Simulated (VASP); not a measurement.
# Li (Im-3m) in VASP: a series of runs, part 2 of 2

VASP 6.6.1. Earlier steps stand in the parts before.

### Step 4. Single point, PBE

INCAR

```
  PREC = Accurate
  ENCUT = 520
  EDIFF = 1E-6
  ISMEAR = 0
  SIGMA = 0.3
  LREAL = F
  LASPH = T
  NELM = 80
  ALGO = Normal
  ISIF = 2
  LWAVE = F
  LCHARG = F
  GGA = PE
  NBANDS = 8
```

KPOINTS

```
Automatic mesh
0
Gamma
  13 13 13
```

POSCAR

```
Li
1.0
   -1.7154150880      1.7154150880      1.7154150880
    1.7154150880     -1.7154150880      1.7154150880
    1.7154150880      1.7154150880     -1.7154150880
Li
1
Direct
    0.0000000000      0.0000000000      0.0000000000
```

Potentials or basis: VASP PAW PBE potentials, release 64 (Li_sv).

Launch:

```sh
cat potpaw_PBE.64/Li_sv/POTCAR > POTCAR
mpirun -np 1 vasp_std > vasp.out
```

OUTCAR:

```text
PREC = Accurate
   ENCUT = 520
   EDIFF = 1E-6
   ISMEAR = 0
   LREAL = F
   LASPH = T
   NELM = 80
   ISIF = 2
   GGA = PE

 ion  position               nearest neighbor table
   1  0.000  0.000  0.000-

  LATTYP: Found a body centered cubic cell.
 ALAT       =     3.4308301760

  Lattice vectors:

 A1 = (  -1.7154150880,   1.7154150880,   1.7154150880)
 A2 = (   1.7154150880,  -1.7154150880,   1.7154150880)
 A3 = (   1.7154150880,   1.7154150880,  -1.7154150880)

Analysis of symmetry for initial positions (statically):
=====================================================================
 Subroutine PRICEL returns:
 Original cell was already a primitive cell.

 Routine SETGRP: Setting up the symmetry group for a
 body centered cubic supercell.

 Subroutine GETGRP returns: Found 48 space group operations
 (whereof 48 operations were pure point group operations)
 out of a pool of 48 trial point group operations.

The static configuration has the point symmetry O_h .

Analysis of symmetry for dynamics (positions and initial velocities):
=====================================================================
 Subroutine PRICEL returns:
 Original cell was already a primitive cell.

 Routine SETGRP: Setting up the symmetry group for a
 body centered cubic supercell.

 Subroutine GETGRP returns: Found 48 space group operations
 (whereof 48 operations were pure point group operations)
 out of a pool of 48 trial point group operations.

The dynamic configuration has the point symmetry O_h .

 Subroutine INISYM returns: Found 48 space group operations
 (whereof 48 operations are pure point group operations),
 and found     1 'primitive' translations

----------------------------------------------------------------------------------------

                                     Primitive cell

  volume of cell :      20.1915

  direct lattice vectors                    reciprocal lattice vectors
    -1.715415088  1.715415088  1.715415088     0.000000000  0.291474643  0.291474643
     1.715415088 -1.715415088  1.715415088     0.291474643  0.000000000  0.291474643
     1.715415088  1.715415088 -1.715415088     0.291474643  0.291474643  0.000000000

  length of vectors
     2.971186088  2.971186088  2.971186088     0.412207393  0.412207393  0.412207393

  position of ions in fractional coordinates (direct lattice)
     0.000000000  0.000000000  0.000000000

  ion indices of the primitive-cell ions
   primitive index   ion index
                 1           1

----------------------------------------------------------------------------------------

 KPOINTS: Automatic mesh

Automatic generation of k-mesh.
 Grid dimensions read from file:
 generate k-points for:   13   13   13

 Generating k-lattice:

  Cartesian coordinates                     Fractional coordinates (reciprocal lattice)
     0.000000000  0.022421126  0.022421126     0.076923077  0.000000000  0.000000000
     0.022421126  0.000000000  0.022421126     0.000000000  0.076923077  0.000000000
     0.022421126  0.022421126  0.000000000     0.000000000  0.000000000  0.076923077

  Length of vectors
     0.031708261  0.031708261  0.031708261

  Shift w.r.t. Gamma in fractional coordinates (k-lattice)
     0.000000000  0.000000000  0.000000000

 Subroutine IBZKPT returns following result:
 ===========================================

 Found     84 irreducible k-points:

 Following reciprocal coordinates:
            Coordinates               Weight
  0.000000  0.000000  0.000000      1.000000
  0.076923  0.000000  0.000000     12.000000
  0.153846  0.000000  0.000000     12.000000
  0.230769  0.000000  0.000000     12.000000
  0.307692  0.000000  0.000000     12.000000
  0.384615  0.000000  0.000000     12.000000
[... 16 lines left out ...]
  0.153846  0.076923  0.076923     24.000000
  0.230769  0.076923  0.076923     24.000000
 [... further k-points ...]
   k-points           NKPTS =     84   k-points in BZ     NKDIM =     84   number of bands    NBANDS=      8
   number of dos      NEDOS =    301   number of ions     NIONS =      1
   total plane-waves  NPLWV =  13824
   dimension x,y,z NGX =    24 NGY =   24 NGZ =   24
   dimension x,y,z NGXF=    48 NGYF=   48 NGZF=   48
   ions per type =               1
   NGX,Y,Z   is equivalent  to a cutoff of  13.43, 13.43, 13.43 a.u.
   NGXF,Y,Z  is equivalent  to a cutoff of  26.86, 26.86, 26.86 a.u.
 SYSTEM =  unknown system
   PREC   = accura    normal or accurate (medium, high low for compatibility)
   ISTART =      0    job   : 0-new  1-cont  2-samecut
   ICHARG =      2    charge: 1-file 2-atom 10-const
   ISPIN  =      1    spin polarized calculation?
   LNONCOLLINEAR =      F non collinear calculations
   LSORBIT =      F    spin-orbit coupling
   LASPH  =      T    aspherical Exc in radial PAW
   ENCUT  =  520.0 eV  38.22 Ry    6.18 a.u.   5.52  5.52  5.52*2*pi/ulx,y,z
   NELM   =     80;   NELMIN=  2; NELMDL= -5     # of ELM steps
   EDIFF  = 0.1E-05   stopping-criterion for ELM
   LREAL  =      F    real-space projection
   EDIFFG = 0.1E-04   stopping-criterion for IOM
   NSW    =      0    number of steps for IOM
   IBRION =     -1    ionic relax: 0-MD 1-quasi-New 2-CG
   NFREE  =      0    steps in history (QN), initial steepest desc. (CG)
   ISIF   =      2    stress and relaxation
   ISYM   =      2    0-nonsym 1-usesym 2-fastsym
   POTIM  = 0.5000    time-step for ionic-motion
   TEBEG  =    0.0;   TEEND  =   0.0 temperature during run
   PSTRESS=    0.0 pullay stress
   NELECT =       3.0000    total number of electrons
   NUPDOWN=      -1.0000    fix difference up-down
   EMIN   =  10.00;   EMAX   =-10.00  energy-range for DOS
   EFERMI =   0.00;   METHOD = LEGACY
   ISMEAR =     0;   SIGMA  =   0.30  broadening in eV -4-tet -1-fermi 0-gaus
   EFERMI_NEDOS =   21; number of points for ismear=-14 and -15
   IALGO  =     38    algorithm
   IMIX   =      4    mixing-type and parameters
     AMIX     =   0.40;   BMIX     =  1.00
     AMIX_MAG =   1.60;   BMIX_MAG =  1.00
  volume/ion in A,a.u.               =      20.19       136.26
  Fermi-wavevector in a.u.,A,eV,Ry     =   0.867080  1.638544 10.229246  0.751828
  Thomas-Fermi vector in A             =   1.985563
   LORBIT       =      0    0 simple, 1 ext, 2 COOP (PROOUT), +10 PAW based schemes
   GGA     = PE    functional components
   LHFCALC =     F    Hartree Fock is set to
   AEXX    =    0.0000 exact exchange contribution
   IVDW    =     0    specifies the selected vdW correction
   LEPSILON=     F    determine dielectric tensor
   LRPA    =     F    only Hartree local field effects (RPA)
 non-spin polarized calculation
 Gauss-broadening in eV      SIGMA  =   0.30
  energy-cutoff  :      520.00
  volume of cell :       20.19
 maximum number of plane-waves:       559
 NGX is ok and might be reduce to    24
   NGX = 11   NGY = 11   NGZ = 11

 number of electron       3.0000001 magnetization

 Free energy of the ion-electron system (eV)
  ---------------------------------------------------
  ext. energy  EPLUGINS =         0.00000000
  ---------------------------------------------------
  free energy    TOTEN  =        -1.91576414 eV

  energy without entropy =       -1.89491989  energy(sigma->0) =       -1.90534202

 E-fermi :   0.6607     XC(G=0):  -7.0535

 val. band max:        0.6589433811   @ k =  -0.3846   0.4615   0.0769
 cond. band min:       0.7055710999   @ k =   0.4615   0.0000   0.0000
 fundamental gap:      0.0466277188
 Fermi energy:         0.6606687814

 k-point     1 :       0.0000    0.0000    0.0000
  band No.  band energies     occupation
      1     -45.8871      2.00000
      2      -2.9292      2.00000
      3      15.2821      0.00000
      4      15.2821      0.00000
      5      15.2821      0.00000
      6      20.0614      0.00000
      7      20.0614      0.00000
      8      20.0614      0.00000

 k-point     2 :       0.0769    0.0000    0.0000
  band No.  band energies     occupation
      1     -45.8860      2.00000
      2      -2.8170      2.00000
      3      14.5146      0.00000
      4      14.7372      0.00000
      5      15.0857      0.00000
      6      18.5818      0.00000
      7      18.7929      0.00000
      8      20.1621      0.00000
[... 221 lines left out ...]
 k-point    23 :       0.1538    0.0769    0.0769
  band No.  band energies     occupation
      1     -45.8770      2.00000
      2      -1.6947      2.00000
      3      10.0407      0.00000
      4      11.4735      0.00000
      5      11.8225      0.00000
      6      18.1861      0.00000
      7      18.3843      0.00000
      8      21.2979      0.00000

 k-point    24 :       0.2308    0.0769    0.0769
  band No.  band energies     occupation
      1     -45.8728      2.00000
      2      -0.9141      2.00000
      3       7.7054      0.00000
      4      10.6639      0.00000
      5      11.1772      0.00000
      6      17.9791      0.00000
      7      18.6079      0.00000
      8      21.6270      0.00000

 [... further k-points ...]
[... 5 lines left out ...]
  --------------------------------------------------------------------------------------
  -------------------------------------------------------------------------------------
  Total       -0.0026983     -0.0026983     -0.0026983     -0.0000000      0.0000000     -0.0000000
  in kB       -0.2141049     -0.2141049     -0.2141049     -0.0000000      0.0000000     -0.0000000
  external PRESSURE =      -0.2141049 kB  Pullay stress =       0.0000000 kB

 VOLUME and BASIS-vectors are now :
 -----------------------------------------------------------------------------
  energy-cutoff  :      520.00
  volume of cell :       20.19
      direct lattice vectors                 reciprocal lattice vectors
    -1.715415088  1.715415088  1.715415088     0.000000000  0.291474643  0.291474643
     1.715415088 -1.715415088  1.715415088     0.291474643  0.000000000  0.291474643
     1.715415088  1.715415088 -1.715415088     0.291474643  0.291474643  0.000000000

 POSITION                                       TOTAL-FORCE (eV/Angst)
 -----------------------------------------------------------------------------------
      0.00000      0.00000      0.00000        -0.000000     -0.000000      0.000000
 -----------------------------------------------------------------------------------
    total drift:                               -0.000000      0.000000     -0.000000

  FREE ENERGIE OF THE ION-ELECTRON SYSTEM (eV)
  ---------------------------------------------------
  free  energy   TOTEN  =        -1.9157641425 eV

  energy  without entropy=       -1.8949198895  energy(sigma->0) =       -1.90534202
```

OSZICAR:

```text
N       E                     dE             d eps       ncg     rms          rms(c)
DAV:   1     0.322380461284E-01    0.32238E-01   -0.70510E+02  1360   0.256E+02
DAV:   2    -0.189647076384E+01   -0.19287E+01   -0.18056E+01  2024   0.353E+01
DAV:   3    -0.191692766731E+01   -0.20457E-01   -0.20441E-01  1464   0.319E+00
DAV:   4    -0.191740004847E+01   -0.47238E-03   -0.47237E-03  2064   0.352E-01
DAV:   5    -0.191740221537E+01   -0.21669E-05   -0.21669E-05  1536   0.181E-02    0.215E-01
DAV:   6    -0.191628339965E+01    0.11188E-02   -0.30554E-04  2120   0.659E-02    0.122E-01
DAV:   7    -0.191576941309E+01    0.51399E-03   -0.71129E-04  2056   0.104E-01    0.282E-02
DAV:   8    -0.191576817485E+01    0.12382E-05   -0.65875E-06  1472   0.187E-02    0.116E-03
DAV:   9    -0.191576530958E+01    0.28653E-05   -0.30235E-07  1112   0.523E-03    0.337E-04
DAV:  10    -0.191576420647E+01    0.11031E-05   -0.34537E-08   720   0.177E-03    0.770E-05
DAV:  11    -0.191576414252E+01    0.63946E-07   -0.60221E-09   720   0.780E-04
   1 F= -.19157641E+01 E0= -.19053420E+01  d E =-.208443E-01
```

stdout:

```text
POSCAR found type information on POSCAR Li
 POSCAR found :  1 types and       1 ions
 scaLAPACK will be used
 LDA part: xc-table for (Slater+PW92), standard interpolation
 POSCAR, INCAR and KPOINTS ok, starting setup
 FFT: planning ... GRIDC
 FFT: planning ... GRID_SOFT
 FFT: planning ... GRID
 WAVECAR not read
 entering main loop
```

Run time: 8 s. Hardware: 1 thread of Intel Xeon 6975P-C, shared host; peak memory 0.13 GiB.

Results:

```yaml
Free_energy: -1.9158 eV
Band_gap_on_the_k_mesh: none (metal or under the smearing width)
```

Levels at points of the mesh, in eV from the Fermi level:
| k point | band 1 | band 2 | band 3 | band 4 | band 5 |
| --- | --- | --- | --- | --- | --- |
| (0.00, 0.00, 0.00) | -46.55 | -3.59 | 14.62 | 14.62 | 14.62 |

Caveat: the cutoff is under 1.25 times the usual one of these potentials, so pressure, stress and relaxed cells hold a basis-set (Pulay) error.

### Step 5. Single point, PBE

INCAR

```
SYSTEM = Li
ALGO     = Normal         ! electronic algorithm
EDIFF    = 1E-6           ! SCF threshold, eV
ENCUT    = 520            ! plane-wave cutoff, eV
GGA      = PE             ! functional
ISIF     = 2              ! what is computed and relaxed
ISMEAR   = 0              ! smearing method
LASPH    = .TRUE.         ! aspherical terms in the spheres
LCHARG   = .TRUE.         ! write CHGCAR
LELF     = .TRUE.         ! ELF
LREAL    = .FALSE.        ! projectors in reciprocal space
LVHAR    = .TRUE.       
LWAVE    = .FALSE.        ! write WAVECAR
NBANDS   = 8              ! bands
NELM     = 60             ! most SCF steps
PREC     = Accurate       ! precision mode
SIGMA    = 0.6            ! smearing width, eV
```

KPOINTS

```
k-points
0
G
  13 13 13
  0 0 0
```

POSCAR is that of step 4.

Launch:

```sh
cat potpaw_PBE.64/Li_sv/POTCAR > POTCAR
mpirun -np 1 vasp_std > vasp.out
```

Wall time 7.3 s (1 thread of Intel Xeon 6975P-C, shared host); peak memory 0.13 GiB.

The run converged. Its results:

| Item | Value |
| --- | --- |
| Free energy | -1.9477 eV |
| Band gap on the k mesh | none (metal or under the smearing width) |

Levels at points of the mesh, in eV from the Fermi level:
| k point | band 1 | band 2 | band 3 | band 4 | band 5 | band 6 |
| --- | --- | --- | --- | --- | --- | --- |
| (0.00, 0.00, 0.00) | -46.51 | -3.55 | 14.66 | 14.66 | 14.66 | 19.44 |

Caveat: the cutoff is under 1.25 times the usual one of these potentials, so pressure, stress and relaxed cells hold a basis-set (Pulay) error.

### Step 6. The runs side by side

| smearing | gap on the mesh (eV) |
| --- | --- |
| gaussian 0.1 eV | none |
| gaussian 0.2 eV | none |
| gaussian 0.3 eV | none |
| gaussian 0.6 eV | none |

Alike in all rows: task single point; level PBE; potentials or basis VASP PAW PBE potentials, release 64 (Li_sv); no spin polarisation; cell as given; k mesh 13 × 13 × 13; cutoff (eV) 520.

Every run on the cell as given and a fine mesh finds a metal.

Caveats: the cutoff is under 1.25 times the usual one of these potentials, so pressure, stress and relaxed cells hold a basis-set (Pulay) error.

Absolute energies hang on the potentials; compare differences alone.
